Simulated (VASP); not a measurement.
Berry-phase polarisation of BaMgF₄ (space group Cmc2_1) along the straight path from the relaxed polar cell (λ = 0) to a centric reference (λ = 1) at fixed lattice, branches joined by the smallest step.

Input:

```
CELL_PARAMETERS angstrom
      2.05441    -7.26505     0.00000
      2.05441     7.26505     0.00000
      0.00000     0.00000     5.83433
ATOMIC_POSITIONS crystal
  Ba 0.64942 0.35058 0.14822
  Ba 0.35058 0.64942 0.64822
  Mg 0.91530 0.08470 0.18979
  Mg 0.08470 0.91530 0.68979
  F  0.42158 0.57842 0.20123
  F  0.57842 0.42158 0.70123
  F  0.80354 0.19646 0.38251
  F  0.19646 0.80354 0.88251
  F  0.02702 0.97298 0.00452
  F  0.97298 0.02702 0.50452
  F  0.16484 0.83516 0.42321
  F  0.83516 0.16484 0.92321
```

These are PBEsol GGA, VASP's PBE PAW potentials (set 64) (plane waves; VASP 6.6.1) values and carry that method's errors. Numerical set-up: 520 eV cut-off, 6×6×5 Γ-centred mesh, Gaussian smearing of 0.010 eV, potentials Ba_sv Mg F.

**Question.** Give the spontaneous polarisation, the depth of the well and the path between.

**Answer.** The polarisation is 9.6 μC/cm² against this reference, and the centric cell lies 260 meV per cell above the polar one, an upper bound to the barrier of uniform switching.
```json
[
 {"λ": "0.00", "polarisation (C/m²)": "0.096", "E − E(polar) (meV/cell)": "0.0"},
 {"λ": "0.15", "polarisation (C/m²)": "0.082", "E − E(polar) (meV/cell)": "19.8"},
 {"λ": "0.30", "polarisation (C/m²)": "0.068", "E − E(polar) (meV/cell)": "66.2"},
 {"λ": "0.50", "polarisation (C/m²)": "0.049", "E − E(polar) (meV/cell)": "144.4"},
 {"λ": "0.70", "polarisation (C/m²)": "0.030", "E − E(polar) (meV/cell)": "214.4"},
 {"λ": "0.85", "polarisation (C/m²)": "0.015", "E − E(polar) (meV/cell)": "248.4"},
 {"λ": "1.00", "polarisation (C/m²)": "0.000", "E − E(polar) (meV/cell)": "260.3"}
]
```

The structure comes from a computed database's BaMgF4 entry (Cmc2_1); how it stands against other phases isn't given here. It was relaxed first.
